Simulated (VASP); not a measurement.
Input:

```
AlGaP2
1.0
    3.83589     0.00000     0.00000
    0.00000     3.83589     0.00000
    0.00000     0.00000     5.39315
Al Ga P
1 1 2
Cartesian
  1.91794   1.91794   2.69658
  0.00000   3.83589   0.00000
  3.83589   1.91794   1.34615
  1.91794   0.00000   4.04700
```

Computed with LDA (Ceperley-Alder, Perdew-Zunger), VASP's LDA PAW potentials (set 64) (plane waves; VASP). Numerical set-up: 400 eV cut-off, 7×7×5 Γ-centred mesh, tetrahedra with Blöchl corrections, potentials Al Ga_d P.

Tabulate the total density of states (states/eV per cell) against energy (eV; zero at the valence-band maximum or, without a gap, the Fermi level).

(E (eV), DOS (states/eV)): (-9.99, 2.59); (-9.77, 2.75); (-9.45, 2.49); (-9.23, 0.00); (-9.01, 0.00); (-8.68, 0.00); (-8.47, 0.00); (-8.25, 0.00); (-7.92, 0.00); (-7.70, 0.00); (-7.49, 0.00); (-7.16, 0.00); (-6.94, 0.00); (-6.73, 0.00); (-6.40, 0.64); (-6.18, 1.75); (-5.96, 2.77); (-5.75, 2.18); (-5.42, 0.95); (-5.20, 1.50); (-4.98, 1.25); (-4.66, 1.08); (-4.44, 0.88); (-4.22, 0.66); (-3.90, 0.61); (-3.68, 1.41); (-3.46, 2.22); (-3.13, 2.55); (-2.92, 2.02); (-2.70, 2.78); (-2.37, 3.03); (-2.16, 3.42); (-1.94, 3.43); (-1.61, 2.52); (-1.39, 3.14); (-1.18, 2.73); (-0.85, 2.24); (-0.63, 1.31); (-0.41, 0.82); (-0.09, 0.12); (0.13, 0.00); (0.35, 0.00); (0.67, 0.00); (0.89, 0.00); (1.11, 0.00); (1.33, 0.00); (1.65, 0.18); (1.87, 0.38); (2.09, 0.89); (2.42, 1.48); (2.63, 2.09); (2.85, 3.24); (3.18, 2.63); (3.39, 2.54); (3.61, 2.99); (3.94, 1.73); (4.16, 1.74); (4.37, 3.50); (4.70, 3.48); (4.92, 2.61)
Within 2 eV below the valence-band maximum the largest weight inside VASP's projection spheres is P p, then Ga p.

The structure comes from a computed database's AlGaP2 entry (P-4m2); how it stands against other phases isn't given here. It was relaxed first.
